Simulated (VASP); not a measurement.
# CsLi3 (Pm-3m) in VASP: relaxation of cell and atoms with PBEsol

Aim: the relaxation of cell and atoms of CsLi3 with PBEsol.

Program: VASP 6.6.1. These are calculated values, not measurements. Logs are shortened: lines on timing, memory, paths and dates and some standing lists are left out, and cuts for length are marked.

## (1) The cell of the first run

It takes space group Pm-3m (No. 221, cubic). The conventional cell has a = 5.850 Å, b = 5.850 Å, c = 5.850 Å, α = 90.00°, β = 90.00°, γ = 90.00°. Cs (site symmetry m-3m) has 12 Li at 4.14 Å within 5.4 Å. Within 5.4 Å of Li (site symmetry 4/mmm) lie 4 Cs at 4.14 Å and 8 Li at 4.14 Å.

## (2) Relaxation of cell and atoms, PBEsol

Input file INCAR:

```
SYSTEM = CsLi3
PREC = Accurate
ENCUT = 600
EDIFF = 1E-7
ISMEAR = 1
SIGMA = 0.1
LREAL = .False.
LASPH = .True.
NELM = 60
ALGO = Normal
ISIF = 3
LWAVE = .False.
LCHARG = .False.
GGA = PS
IBRION = 2
NSW = 60
EDIFFG = -0.01
```

Input file KPOINTS:

```
regular mesh
0
Gamma
  7 7 7
  0 0 0
```

Input file POSCAR:

```
CsLi3
1.0
    5.8500000000      0.0000000000      0.0000000000
    0.0000000000      5.8500000000      0.0000000000
    0.0000000000      0.0000000000      5.8500000000
Cs Li
1 3
Direct
    0.0000000000      0.0000000000      0.0000000000
    0.0000000000      0.5000000000      0.5000000000
    0.5000000000      0.0000000000      0.5000000000
    0.5000000000      0.5000000000      0.0000000000
```

Potentials or basis: VASP PAW PBE potentials, release 64 (Cs_sv, Li_sv).

On the command line:

```bash
$ cat potpaw_PBE.64/Cs_sv/POTCAR potpaw_PBE.64/Li_sv/POTCAR > POTCAR
$ mpirun -np 1 vasp_std > vasp.out
```

OUTCAR:

```text
SYSTEM = CsLi3
   PREC = Accurate
   ENCUT = 600
   EDIFF = 1E-7
   ISMEAR = 1
   LREAL = .False.
   LASPH = .True.
   NELM = 60
   ISIF = 3
   GGA = PS
   IBRION = 2
   NSW = 60
   EDIFFG = -0.01

 ion  position               nearest neighbor table
   1  0.000  0.000  0.000-
   2  0.000  0.500  0.500-
   3  0.500  0.000  0.500-
   4  0.500  0.500  0.000-

  LATTYP: Found a simple cubic cell.
 ALAT       =     5.8500000000

  Lattice vectors:

 A1 = (   5.8500000000,   0.0000000000,   0.0000000000)
 A2 = (   0.0000000000,   5.8500000000,   0.0000000000)
 A3 = (   0.0000000000,   0.0000000000,   5.8500000000)

Analysis of symmetry for initial positions (statically):
=====================================================================
 Subroutine PRICEL returns:
 Original cell was already a primitive cell.

 Routine SETGRP: Setting up the symmetry group for a
 simple cubic supercell.

 Subroutine GETGRP returns: Found 48 space group operations
 (whereof 48 operations were pure point group operations)
 out of a pool of 48 trial point group operations.

The static configuration has the point symmetry O_h .

Analysis of symmetry for dynamics (positions and initial velocities):
=====================================================================
 Subroutine PRICEL returns:
 Original cell was already a primitive cell.

 Routine SETGRP: Setting up the symmetry group for a
 simple cubic supercell.

 Subroutine GETGRP returns: Found 48 space group operations
 (whereof 48 operations were pure point group operations)
 out of a pool of 48 trial point group operations.

The dynamic configuration has the point symmetry O_h .

 Subroutine INISYM returns: Found 48 space group operations
 (whereof 48 operations are pure point group operations),
 and found     1 'primitive' translations

----------------------------------------------------------------------------------------

                                     Primitive cell

  volume of cell :     200.2016

  direct lattice vectors                    reciprocal lattice vectors
     5.850000000  0.000000000  0.000000000     0.170940171  0.000000000  0.000000000
     0.000000000  5.850000000  0.000000000     0.000000000  0.170940171  0.000000000
     0.000000000  0.000000000  5.850000000     0.000000000  0.000000000  0.170940171

  length of vectors
     5.850000000  5.850000000  5.850000000     0.170940171  0.170940171  0.170940171

  position of ions in fractional coordinates (direct lattice)
     0.000000000  0.000000000  0.000000000
     0.000000000  0.500000000  0.500000000
     0.500000000  0.000000000  0.500000000
     0.500000000  0.500000000  0.000000000

  ion indices of the primitive-cell ions
   primitive index   ion index
                 1           1
                 2           2
                 3           3
                 4           4

----------------------------------------------------------------------------------------

 KPOINTS: regular mesh

Automatic generation of k-mesh.
 Grid dimensions read from file:
 generate k-points for:    7    7    7

 Generating k-lattice:

  Cartesian coordinates                     Fractional coordinates (reciprocal lattice)
     0.024420024  0.000000000  0.000000000     0.142857143  0.000000000  0.000000000
     0.000000000  0.024420024  0.000000000     0.000000000  0.142857143  0.000000000
     0.000000000  0.000000000  0.024420024     0.000000000  0.000000000  0.142857143

  Length of vectors
     0.024420024  0.024420024  0.024420024

  Shift w.r.t. Gamma in fractional coordinates (k-lattice)
     0.000000000  0.000000000  0.000000000

 Subroutine IBZKPT returns following result:
 ===========================================

 Found     20 irreducible k-points:

 Following reciprocal coordinates:
            Coordinates               Weight
  0.000000  0.000000  0.000000      1.000000
  0.142857  0.000000  0.000000      6.000000
  0.285714  0.000000  0.000000      6.000000
  0.428571  0.000000  0.000000      6.000000
  0.142857  0.142857  0.000000     12.000000
  0.285714  0.142857  0.000000     24.000000
[... 12 lines left out ...]
  0.428571  0.428571  0.285714     24.000000
  0.428571  0.428571  0.428571      8.000000
   k-points           NKPTS =     20   k-points in BZ     NKDIM =     20   number of bands    NBANDS=     13
   number of dos      NEDOS =    301   number of ions     NIONS =      4
   total plane-waves  NPLWV = 110592
   dimension x,y,z NGX =    48 NGY =   48 NGZ =   48
   dimension x,y,z NGXF=    96 NGYF=   96 NGZF=   96
   ions per type =               1   3
   NGX,Y,Z   is equivalent  to a cutoff of  13.64, 13.64, 13.64 a.u.
   NGXF,Y,Z  is equivalent  to a cutoff of  27.28, 27.28, 27.28 a.u.
 SYSTEM =  CsLi3
   PREC   = accura    normal or accurate (medium, high low for compatibility)
   ISTART =      0    job   : 0-new  1-cont  2-samecut
   ICHARG =      2    charge: 1-file 2-atom 10-const
   ISPIN  =      1    spin polarized calculation?
   LNONCOLLINEAR =      F non collinear calculations
   LSORBIT =      F    spin-orbit coupling
   LASPH  =      T    aspherical Exc in radial PAW
   ENCUT  =  600.0 eV  44.10 Ry    6.64 a.u.  11.68 11.68 11.68*2*pi/ulx,y,z
   NELM   =     60;   NELMIN=  2; NELMDL= -5     # of ELM steps
   EDIFF  = 0.1E-06   stopping-criterion for ELM
   LREAL  =      F    real-space projection
   EDIFFG = -.1E-01   stopping-criterion for IOM
   NSW    =     60    number of steps for IOM
   IBRION =      2    ionic relax: 0-MD 1-quasi-New 2-CG
   NFREE  =      1    steps in history (QN), initial steepest desc. (CG)
   ISIF   =      3    stress and relaxation
   ISYM   =      2    0-nonsym 1-usesym 2-fastsym
   POTIM  = 0.5000    time-step for ionic-motion
   TEBEG  =    0.0;   TEEND  =   0.0 temperature during run
   PSTRESS=    0.0 pullay stress
   NELECT =      18.0000    total number of electrons
   NUPDOWN=      -1.0000    fix difference up-down
   EMIN   =  10.00;   EMAX   =-10.00  energy-range for DOS
   EFERMI =   0.00;   METHOD = LEGACY
   ISMEAR =     1;   SIGMA  =   0.10  broadening in eV -4-tet -1-fermi 0-gaus
   EFERMI_NEDOS =   21; number of points for ismear=-14 and -15
   IALGO  =     38    algorithm
   IMIX   =      4    mixing-type and parameters
     AMIX     =   0.40;   BMIX     =  1.00
     AMIX_MAG =   1.60;   BMIX_MAG =  1.00
  volume/ion in A,a.u.               =      50.05       337.76
  Fermi-wavevector in a.u.,A,eV,Ry     =   0.733404  1.385932  7.318316  0.537881
  Thomas-Fermi vector in A             =   1.826104
   LORBIT       =      0    0 simple, 1 ext, 2 COOP (PROOUT), +10 PAW based schemes
   GGA     = PS    functional components
   LHFCALC =     F    Hartree Fock is set to
   AEXX    =    0.0000 exact exchange contribution
   IVDW    =     0    specifies the selected vdW correction
   LEPSILON=     F    determine dielectric tensor
   LRPA    =     F    only Hartree local field effects (RPA)
 conjugate gradient relaxation of ions
 non-spin polarized calculation
 Methfessel and Paxton  Order N= 1 SIGMA  =   0.10
  energy-cutoff  :      600.00
  volume of cell :      200.20
 maximum number of plane-waves:      6727
 NGX is ok and might be reduce to    48
   NGX = 23   NGY = 23   NGZ = 23

--------------------------------------- Ionic step        1  -------------------------------------------

 number of electron      17.9999985 magnetization

 Free energy of the ion-electron system (eV)
  ---------------------------------------------------
  ext. energy  EPLUGINS =         0.00000000
  ---------------------------------------------------
  free energy    TOTEN  =        -5.48267452 eV

  energy without entropy =       -5.48455984  energy(sigma->0) =       -5.48330296

------------------------ aborting loop because EDIFF is reached ----------------------------------------

  FORCE on cell =-STRESS in cart. coord.  units (eV):
  Direction    XX          YY          ZZ          XY          YZ          ZX
  --------------------------------------------------------------------------------------
  -------------------------------------------------------------------------------------
  Total       -1.3379464     -1.3379464     -1.3379464      0.0000000     -0.0000000      0.0000000
  in kB      -10.7073423    -10.7073423    -10.7073423      0.0000000     -0.0000000      0.0000000
  external PRESSURE =     -10.7073423 kB  Pullay stress =       0.0000000 kB
[... 175 lines left out ...]
  energy  without entropy=       -5.6667762383  energy(sigma->0) =       -5.66954637

--------------------------------------- Ionic step        6  -------------------------------------------

 number of electron      17.9999982 magnetization

 Free energy of the ion-electron system (eV)
  ---------------------------------------------------
  ext. energy  EPLUGINS =         0.00000000
  ---------------------------------------------------
  free energy    TOTEN  =        -5.67147637 eV

  energy without entropy =       -5.66766747  energy(sigma->0) =       -5.67020674

 E-fermi :   0.9219     XC(G=0):  -6.6476

 val. band max:        0.9087981032   @ k =   0.4286   0.4286   0.4286
 cond. band min:       0.9230826733   @ k =   0.4286   0.4286   0.2857
 fundamental gap:      0.0142845702
 Fermi energy:         0.9218594705

 k-point     1 :       0.0000    0.0000    0.0000
  band No.  band energies     occupation
      1     -46.3446      2.00000
      2     -46.3434      2.00000
      3     -46.3434      2.00000
      4     -22.2007      2.00000
      5      -9.0481      2.00000
      6      -9.0481      2.00000
      7      -9.0481      2.00000
      8      -2.0004      2.00000
      9       1.6075     -0.00000
     10       1.6075     -0.00000
     11       2.2789     -0.00000
     12       2.2789     -0.00000
     13       2.2789     -0.00000
[... 333 lines left out ...]
  FREE ENERGIE OF THE ION-ELECTRON SYSTEM (eV)
  ---------------------------------------------------
  free  energy   TOTEN  =        -5.6714763658 eV

  energy  without entropy=       -5.6676674743  energy(sigma->0) =       -5.67020674

 reached required accuracy - stopping structural energy minimisation
```

It took 4.2 min on 1 thread of Oxide Virtual Turin-like, shared host; peak memory 0.34 GiB.

Results:

```
Free energy                           : -5.6715 eV
Relaxed volume                        : 38.00 Å³/atom
Relaxed cell                          : a = 5.337 Å, b = 5.337 Å, c = 5.337 Å, α = 90.00°, β = 90.00°, γ = 90.00°
Space group after relaxing (to 0.1 Å) : Pm-3m (No. 221)
Energy gained by relaxing             : 47.2 meV/atom
Ionic steps                           : 6
Pressure after relaxing               : 0.0 GPa
Band gap on the k mesh                : zero (bands 9 and 10 overlap by 0.70 eV)
```

The path:
| step | energy change (eV) | largest force (eV/Å) | pressure (GPa) | volume (Å³) |
| --- | --- | --- | --- | --- |
| 1 | 0.0000 | 0.0000 | -1.07 | 200.20 |
| 2 | -0.0601 | 0.0000 | -0.94 | 190.67 |
| 3 | -0.1620 | 0.0000 | -0.49 | 168.48 |
| 4 | -0.1132 | 0.0000 | 1.22 | 129.41 |
| 5 | -0.1883 | 0.0000 | -0.08 | 154.22 |
| 6 | -0.1888 | 0.0000 | 0.00 | 152.02 |

Final structure:
```
Cs Li
1.0
     5.33703    0.00000    0.00000
     0.00000    5.33703    0.00000
     0.00000    0.00000    5.33703
Cs Li
1 3
Direct
  0.00000 0.00000 0.00000
  0.00000 0.50000 0.50000
  0.50000 0.00000 0.50000
  0.50000 0.50000 0.00000
```

Caveat: the cutoff is under 1.25 times the usual one of these potentials, so pressure, stress and relaxed cells hold a basis-set (Pulay) error; the volume moved by over 15 % at a fixed basis, so the end points are rough; the PAW data sets were made with another functional, which shifts forces and pressure a little; spin-orbit coupling is left out, which moves the levels of the heavy elements.
